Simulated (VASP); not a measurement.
A convergence study with VASP on WC (space group no. 187 when undisturbed): a few settings are varied, all else stays as given below, so the limit is that of these other settings. One atom is moved off its site, so that forces are finite.

```xyz
2
Lattice="1.4623 -2.5327 0.0000 1.4623 2.5327 0.0000 0.0000 0.0000 2.8542" Properties=species:S:1:pos:R:3 pbc="T T T"
W      0.0000     0.0000     0.0500
C      1.4623     0.8442     1.4271
```

Level of theory: LDA (Ceperley-Alder, Perdew-Zunger), VASP's LDA PAW potentials (set 64) (plane waves; VASP). The last row used: 400 eV cut-off, 13×13×12 Γ-centred mesh, Gaussian smearing of 0.10 eV, potentials W_sv C.

Unless said otherwise, spin-orbit coupling is left out, though it shifts the bands of the heavy elements here.

```json
[
 {"setting": "NBANDS = 9", "E (eV/atom)": "-12.3200", "pressure (GPa)": "-14.40", "largest force (eV/Å)": "0.571", "irreducible k-points": "217"},
 {"setting": "NBANDS = 10", "E (eV/atom)": "-12.3289", "pressure (GPa)": "-14.87", "largest force (eV/Å)": "0.618", "irreducible k-points": "217"},
 {"setting": "NBANDS = 11", "E (eV/atom)": "-12.3289", "pressure (GPa)": "-14.92", "largest force (eV/Å)": "0.618", "irreducible k-points": "217"},
 {"setting": "NBANDS = 12", "E (eV/atom)": "-12.3289", "pressure (GPa)": "-14.88", "largest force (eV/Å)": "0.618", "irreducible k-points": "217"},
 {"setting": "NBANDS = 13", "E (eV/atom)": "-12.3289", "pressure (GPa)": "-14.88", "largest force (eV/Å)": "0.618", "irreducible k-points": "217"},
 {"setting": "NBANDS = 15", "E (eV/atom)": "-12.3289", "pressure (GPa)": "-14.89", "largest force (eV/Å)": "0.618", "irreducible k-points": "217"},
 {"setting": "NBANDS = 19", "E (eV/atom)": "-12.3289", "pressure (GPa)": "-14.97", "largest force (eV/Å)": "0.618", "irreducible k-points": "217"},
 {"setting": "NBANDS = 25", "E (eV/atom)": "-12.3289", "pressure (GPa)": "-14.99", "largest force (eV/Å)": "0.618", "irreducible k-points": "217"},
 {"setting": "NBANDS = 41", "E (eV/atom)": "-12.3289", "pressure (GPa)": "-15.00", "largest force (eV/Å)": "0.618", "irreducible k-points": "217"}
]
```

From NBANDS = 10 on, the energy and the largest force stay the same to the digits shown, while the pressure still drifts unevenly from -14.87 to -15.00 GPa.

VASP warned of too few bands at NBANDS = 9; NBANDS = 10.

Left out are rungs that failed or repeat a setting and relaxations that didn't move; long series are thinned to 24 rows.

The structure is a typed WC crystal (space group no. 187). The cell was not relaxed at this level, it is distorted from the ideal structure.
